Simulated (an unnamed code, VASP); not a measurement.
# Cross-check of SnF between VASP and the unnamed code

Wanted: the spread between two codes on one cell, functional and k mesh. Of the first pair: The structure shown is the start of the unnamed-code relaxation below; VASP solves that cell, so the two are compared at the walk's first step.

Method: plane waves, with VASP 6.6.1 beside it; PBE, in the unnamed code.

## (1) Set-up

The cell holds 4 atoms: 2 F and 2 Sn. Its edges and angles: a = 4.589 Å, b = 4.589 Å, c = 33.474 Å, α = 90.0°, β = 90.0°, γ = 120.0°. Vacuum lies along c. The height across the vacuum is the one that the program set for its solve, not the one typed.

## (2) the unnamed code: relaxation, PBE

The unnamed code runs on its default PAW (the set named soft_2) files.

The two programs are compared at the cell with which this relaxation starts, whose forces are those of its first step.

The input, input.yaml:

```yaml
crystal:
  lattice:
    - [4.58912, 0.0, 0.0]
    - [-2.29456, 3.9743, 0.0]
    - [0.0, 0.0, 17.83675]
  atoms:
    - { symbol: F, position: [0.0, 0.0, 0.364416] }
    - { symbol: F, position: [0.333333, 0.666667, 0.635584] }
    - { symbol: Sn, position: [0.0, 0.0, 0.473741] }
    - { symbol: Sn, position: [0.333333, 0.666667, 0.526259] }
  periodic: [true, true, false]
kpoints:
  mp_grid: { grid: [9, 9, 1] }
hamiltonian:
  xc: pbe
scf:
  occupations: { method: gaussian, width: 0.01 }
output:
  forces: true
  stress: true
  eigenvalues: true
  write_density: true
  write_potential: true
  elf: true
  volumetric_format: npy
relax:
  adjacent_minimum: "off"
  f_tol: 0.005
  max_steps: 80
  cell: { stress_2d_tol: 0.02 }
```

Run with:

```sh
$ dft run input.yaml --threads 8 --pin off --max-ram 14336MiB --backend cpu --events-out ev --progress --plain --runs-dir out
```

Numbers of over 12 decimals in the logs are rounded to 6 here.

The log of the run:

```text
Warning: crystal.periodic: the lattice vector that does not repeat stood 0.000° off the slab's normal, 17.837 Å along it as the deck builds it. The run solves the slab on a vector along the normal, 33.474 Å long, with every atom where it was (on the deck's vector they left 13.00 Å outside them, and the widest stretch free of ions among them is 1.95 Å). A fractional position that the run reports is one of the run's ce [...]
[...]
SCF iter   1: F=—  HF=-13664.992308 eV  |F-HF|=—  |Δ(HF+E_count)|=         —  Δρ=9.97e-5  dr2=3.67e-5  ethr=1.18e-7  ⟨swp⟩=4.2  Hψ=2363  notcnv=0
preconditioner: auto → LDOS  [metal: Δε(μ)=0.000 eV  Ē_g=7.851 eV  σ=0.010 eV  W_gap=0.00  n_scr=72 (ndim 8)  ℏωp=5.8 eV  f_vac=0.832  D(μ)=2.79/eV (n_scr^D=8)  β→1.0]
SCF iter   2: F=—  HF=-13664.992830 eV  |F-HF|=—  |Δ(HF+E_count)|=   5.22e-4  Δρ=3.38e-5  dr2=5.95e-6  ethr=8.73e-8  ⟨swp⟩=2.4  Hψ=599  notcnv=0
SCF iter   3: F=—  HF=-13664.992832 eV  |F-HF|=—  |Δ(HF+E_count)|=   1.43e-6  Δρ=8.30e-6  dr2=4.26e-7  ethr=1.42e-8  ⟨swp⟩=3.0  Hψ=571  notcnv=0
SCF iter   4: F=—  HF=-13664.992755 eV  |F-HF|=—  |Δ(HF+E_count)|=   7.64e-5  Δρ=4.16e-6  dr2=9.93e-8  ethr=1.01e-9  ⟨swp⟩=3.0  Hψ=675  notcnv=0
SCF iter   5: F=—  HF=-13664.992755 eV  |F-HF|=—  |Δ(HF+E_count)|=   1.32e-8  Δρ=9.37e-7  dr2=7.76e-9  ethr=2.37e-10  ⟨swp⟩=2.1  Hψ=588  notcnv=0
SCF iter   6: F=-13664.992755 eV  HF=-13664.992755 eV  |F-HF|=2.50e-8  |Δ(HF+E_count)|=   1.07e-7  Δρ=5.11e-7  dr2=1.37e-9  ethr=4.10e-12  ⟨swp⟩=13.5  Hψ=2519  notcnv=0
SCF 12 converged in 6 iterations: F = -13664.992755 eV  dr2 = 1.37e-9
relax step  12: F+E_penalty+E_count = -13664.99275527 eV  Δ(F+E_penalty+E_count) = +4.476e-4 eV  max|allowed force component| = 1.242e-3 eV/Å  Δτ_max = 0.0015 Å  P = +0.002 N/m  Ω = 731.081 Å³  energy of the carried Pulay correction = -5.220e-4 eV  fix = [c, alpha, beta]  reactions: c +0.000 N/m  (6 SCF iters, dr2 threshold 1.72e-9 eV, accepted)
iter 1 solved again at ethr=2.94e-7 eV; its pass at ethr=3.10e-3 eV (dr2=1.24e-4 eV) is discarded
SCF iter   1: F=—  HF=-13664.992651 eV  |F-HF|=—  |Δ(HF+E_count)|=         —  Δρ=1.04e-5  dr2=1.30e-7  ethr=2.94e-7  ⟨swp⟩=5.2  Hψ=3698  notcnv=0
preconditioner: auto → LDOS  [metal: Δε(μ)=0.000 eV  Ē_g=7.852 eV  σ=0.010 eV  W_gap=0.00  n_scr=72 (ndim 8)  ℏωp=5.8 eV  f_vac=0.832  D(μ)=2.79/eV (n_scr^D=8)  β→1.0]
SCF iter   2: F=—  HF=-13664.993246 eV  |F-HF|=—  |Δ(HF+E_count)|=   5.95e-4  Δρ=5.97e-6  dr2=9.98e-8  ethr=3.09e-10  ⟨swp⟩=5.0  Hψ=1020  notcnv=0
SCF iter   3: F=—  HF=-13664.993242 eV  |F-HF|=—  |Δ(HF+E_count)|=   3.66e-6  Δρ=2.37e-6  dr2=1.27e-8  ethr=2.38e-10  ⟨swp⟩=1.8  Hψ=378  notcnv=0
SCF iter   4: F=—  HF=-13664.993246 eV  |F-HF|=—  |Δ(HF+E_count)|=   3.59e-6  Δρ=2.31e-7  dr2=1.85e-10  ethr=3.03e-11  ⟨swp⟩=2.2  Hψ=574  notcnv=0
SCF iter   5: F=—  HF=-13664.993246 eV  |F-HF|=—  |Δ(HF+E_count)|=   2.02e-7  Δρ=9.13e-8  dr2=6.09e-11  ethr=1.00e-12  ⟨swp⟩=3.0  Hψ=694  notcnv=0
SCF iter   6: F=—  HF=-13664.993246 eV  |F-HF|=—  |Δ(HF+E_count)|=   1.05e-8  Δρ=3.19e-8  dr2=5.77e-12  ethr=1.00e-12  ⟨swp⟩=1.1  Hψ=313  notcnv=0
SCF iter   7: F=-13664.993246 eV  HF=-13664.993246 eV  |F-HF|=4.73e-10  |Δ(HF+E_count)|=   8.28e-9  Δρ=6.29e-9  dr2=9.38e-14  ethr=1.00e-12  ⟨swp⟩=10.9  Hψ=2098  notcnv=0
SCF 13 converged in 7 iterations: F = -13664.993246 eV  dr2 = 9.38e-14
relax step  13: F+E_penalty+E_count = -13664.99324623 eV  Δ(F+E_penalty+E_count) = -4.910e-4 eV  max|allowed force component| = 1.330e-3 eV/Å  Δτ_max = 0.0000 Å  P = +0.003 N/m  Ω = 731.081 Å³  fix = [c, alpha, beta]  reactions: c +0.000 N/m  stress off target by 3.48e-3 N/m on what of the cell is left free  SCF on the basis re-selected at this cell (its energy is not comparable with the rows above)  (7 SCF iters)
basis re-selected at this cell: Δ(F+E_penalty+E_count) = -4.910e-4 eV, ΔP = +0.002 N/m vs the last step (what re-selecting the basis moved, of the pressure what is left beyond the Pulay correction that the steps carried, after the strain that the cell walked since its last selection, with what the two solves' SCF thresholds leave and, on support functions, any second-order correction that the steps lacked; it is no m [...]
WARN: The output density's exchange-correlation potential varies sharply where the density is thin. Do not read a vacuum level from v_tot or v_xc, or from such a field of the output density. On a cell that repeats whose density bears no net charge and no dipole along the vacuum's axis use v_es (v_loc + v_h of the components); under efield.dipole_correction with no amplitude use v_es + v_field, which holds any externa [...]
SCF converged after 7 iterations
Free energy (F): -13664.993246 eV
Harris-Foulkes:  -13664.993246 eV  (|F-HF|=4.73e-10)
Internal energy: -13664.993107 eV  (E = F + TS)
E sigma→0 (E₀):  -13664.993177 eV
Entropy (-TS):   -0.000139 eV (-0.035 meV/atom)
Fermi energy:    -6.905856 eV
--- Per-component energies (eV) ---
  E_band       = -871.872535
  E_kinetic    = 782.768949
  E_local      = -54032.728084  (includes V_loc(G=0)·N_el)
  E_nonlocal   = 82.812711
  E_hartree    = 26767.197204
  E_xc         = -921.457105
  E_vxc        = -392.320402  (∫ρ·V_xc dr)
  E_paw        = -8676.204453  (= ΣΔE_a)
  E_vpaw       = -846.804225  (= ΣTr[D̂ρ^β])
  E_aug_tail   = 0.004094  (compensation charges beyond the density's cutoff)
  E_ewald      = 22332.613577
  E_smearing   = -0.000139  (= −TS)
  E_closure    = -0.000000  (closes the sum)
  Σ components = -13664.993246   (vs F -13664.993246, Δ=0.00e0)
--- Forces (eV/Å), atoms counted from 1 ---
  atom   1  F     -0.00000000    -0.00000000     0.00057409
  atom   2  F      0.00000000     0.00000000    -0.00057409
  atom   3  Sn    -0.00000000    -0.00000000    -0.00132982
  atom   4  Sn     0.00000000     0.00000000     0.00132982
  max |Σ_I F_I| component: 2.08e-17 eV/Å
--- 2D stress c σ (N/m, compression-positive) ---
        0.003476       0.000000       0.000000
        0.000000       0.003476       0.000000
        0.000000       0.000000       0.000000
  P = ½ c Tr σ = 0.0035 N/m
--- Band table (eV; the first three rows and the last of 12) ---
  k-point 0: bands = ["-29.8058", "-29.7795", "-28.1533", "-28.1533", "-28.0985", "-28.0985", "-27.9641", "-27.9641", "-27.9578", "-27.9578", "-27.4782", "-27.3484", "-15.5151", "-12.2572", "-10.6136", "-10.3692", "-10.3692", "-10.1916", "-10.1916", "-7.7525", "-6.9059", "-6.9059", "-5.0160", "-3.5517", "-3.5517", "-1.3493"]
  k-point 1: bands = ["-29.8051", "-29.7801", "-28.1637", "-28.1573", "-28.0922", "-28.0903", "-27.9792", "-27.9734", "-27.9513", "-27.9436", "-27.4715", "-27.3499", "-15.4395", "-12.3190", "-10.6330", "-10.4161", "-10.3844", "-10.1900", "-10.1761", "-8.4106", "-7.0441", "-6.2461", "-4.9103", "-3.5604", "-3.2262", "-1.1553"]
  k-point 2: bands = ["-29.8029", "-29.7820", "-28.1830", "-28.1638", "-28.0838", "-28.0724", "-28.0010", "-27.9786", "-27.9519", "-27.9253", "-27.4542", "-27.3545", "-15.2185", "-12.5292", "-10.6857", "-10.5415", "-10.4222", "-10.1876", "-10.1390", "-9.1325", "-7.3252", "-5.6839", "-4.6536", "-3.1191", "-2.3992", "-0.8700"]
  k-point 11: bands = ["-29.7922", "-29.7922", "-28.2441", "-28.0776", "-28.0746", "-28.0746", "-28.0314", "-28.0314", "-27.9793", "-27.8650", "-27.3904", "-27.3904", "-13.9182", "-13.9182", "-10.7523", "-10.7523", "-10.6901", "-10.2119", "-9.9151", "-9.9151", "-8.4309", "-3.1412", "-3.1412", "-2.8090", "-2.8090", "-0.8179"]
--- Relaxed structure (10 steps of the walk, 10 accepted, 3 SCFs on fresh bases) ---
  F+E_penalty+E_count = -13664.99324623 eV   max|allowed force component| = 1.330e-3 eV/Å   (the final SCF, on the basis selected at the relaxed cell)
  cell:  # Å, volume = 731.0806 Å³
    - [5.021884, 0, 0]
    - [-2.510942, 4.349079, 0]
    - [0, 0, 33.473511648]
  atoms:
    - { symbol: F, position: [-1.079059838590514e-17, -6.476300094654093e-17, 0.199884] }
    - { symbol: F, position: [0.333333, 0.666667, 0.332978] }
    - { symbol: Sn, position: [-1.0897004268749516e-17, -6.476300094654093e-17, 0.258533] }
    - { symbol: Sn, position: [0.333333, 0.666667, 0.274329] }
```

Run time: 30 s. Hardware: 8 threads of Arm Neoverse V2, shared host; peak memory 1.5 GiB.

## (3) VASP: single point, PBE, start cell, pair 1

The same cell, functional, mesh and smearing now go to VASP, with its own data sets.

Lines of VASP's logs that name or quote its potential files are left out.

The input, INCAR:

```
SYSTEM = SnF
PREC = Accurate
ENCUT = 520
EDIFF = 1E-06
NELM = 120
ISMEAR = 0
SIGMA = 0.01
LREAL = .FALSE.
ALGO = Normal
GGA = PE
NBANDS = 27
LORBIT = 11
LWAVE = .FALSE.
LCHARG = .FALSE.
ISIF = 2
LDIPOL = .TRUE.
IDIPOL = 3
DIPOL = 0.5 0.5 0.266
LVHAR = .TRUE.
LASPH = .TRUE.
GGA_COMPAT = .FALSE.
NELMDL = -8
KPAR = 2
```

The input, POSCAR:

```
SnF
1.0
    4.5891230000      0.0000000000      0.0000000000
   -2.2945620000      3.9742970000      0.0000000000
    0.0000000000      0.0000000000     33.4735120000
F Sn
2 2
Direct
    0.0000003129      0.0000001565      0.1941832993
    0.3333336463      0.6666668231      0.3386783257
    0.0000003129      0.0000001565      0.2524384056
    0.3333336463      0.6666668231      0.2804232194
```

The input, KPOINTS:

```
Automatic mesh
0
Gamma
9 9 1
0 0 0
```

PAW data sets: F and Sn_d (PBE family, release 64).

Run with:

```sh
$ mpirun -np 2 vasp_std
```

The log of the run:

```text
[banner, memory and clock lines left out]
running    2 mpi-ranks, on    1 nodes
 distrk:  each k-point on    1 cores,    2 groups
 distr:  one band on    1 cores,    1 groups

 POSCAR found type information on POSCAR F Sn
 POSCAR found :  2 types and       4 ions
 LDA part: xc-table for (Slater+PW92), standard interpolation
 POSCAR, INCAR and KPOINTS ok, starting setup
 FFT: planning ... GRIDC
 FFT: planning ... GRID_SOFT
 FFT: planning ... GRID
 WAVECAR not read
 entering main loop
       N       E                     dE             d eps       ncg     rms          rms(c)
DAV:   1     0.336940360660E+03    0.33694E+03   -0.18106E+04   848   0.117E+03
DAV:   2     0.432156974010E+02   -0.29372E+03   -0.28773E+03   893   0.277E+02
DAV:   3    -0.160189602563E+02   -0.59235E+02   -0.58787E+02   758   0.134E+02
DAV:   4    -0.184684922390E+02   -0.24495E+01   -0.24429E+01   756   0.335E+01
DAV:   5    -0.185208619776E+02   -0.52370E-01   -0.52335E-01   812   0.531E+00
DAV:   6    -0.185227617713E+02   -0.18998E-02   -0.18997E-02   814   0.110E+00
DAV:   7    -0.185228603202E+02   -0.98549E-04   -0.98549E-04   937   0.215E-01
DAV:   8    -0.185228627963E+02   -0.24761E-05   -0.24754E-05   854   0.282E-02    0.879E+00
DAV:   9    -0.163593720433E+02    0.21635E+01   -0.87126E+00   980   0.260E+01    0.420E+00
DAV:  10    -0.163563373745E+02    0.30347E-02   -0.10789E+00   687   0.546E+00    0.252E+00
DAV:  11    -0.163036504097E+02    0.52687E-01   -0.21879E-01   860   0.354E+00    0.752E-01
DAV:  12    -0.162911029387E+02    0.12547E-01   -0.46055E-02  1175   0.329E+00    0.197E-01
DAV:  13    -0.162949497485E+02   -0.38468E-02   -0.90708E-03   741   0.600E-01    0.879E-02
DAV:  14    -0.162956355333E+02   -0.68578E-03   -0.11080E-03   792   0.374E-01    0.532E-02
[...]
DAV:  18    -0.162968496472E+02   -0.13140E-03   -0.54597E-05   774   0.391E-02    0.626E-03
DAV:  19    -0.162969582362E+02   -0.10859E-03   -0.10181E-05   605   0.346E-02    0.395E-03
DAV:  20    -0.162970686624E+02   -0.11043E-03   -0.44816E-06   596   0.126E-02    0.178E-03
DAV:  21    -0.162971171939E+02   -0.48532E-04   -0.92832E-07   517   0.507E-03    0.963E-04
DAV:  22    -0.162971457150E+02   -0.28521E-04   -0.63409E-07   505   0.305E-03    0.443E-04
DAV:  23    -0.162971534523E+02   -0.77373E-05   -0.99309E-08   506   0.185E-03    0.278E-04
DAV:  24    -0.162971583005E+02   -0.48482E-05   -0.64485E-08   497   0.146E-03    0.106E-04
DAV:  25    -0.162971592073E+02   -0.90678E-06   -0.12886E-08   407   0.916E-04
   1 F= -.16297159E+02 E0= -.16297159E+02  d E =-.105010E-18
```

[end of part 1 of 2]

[Lines on the potential files, build, host, timing and source positions are cut from VASP's logs without a mark.]

[Logs are printed without paths, hosts, clocks, repeated set-up lines and the standing remarks that a program may print on its own settings, such as how far it seeks lower states.]

[Hosts, paths, dates, database ids (printed as entryN), source tags and the programs' standing remarks are cut or masked in the printed files.]

[VASP runs that did not converge can be left out without a line of their own.]
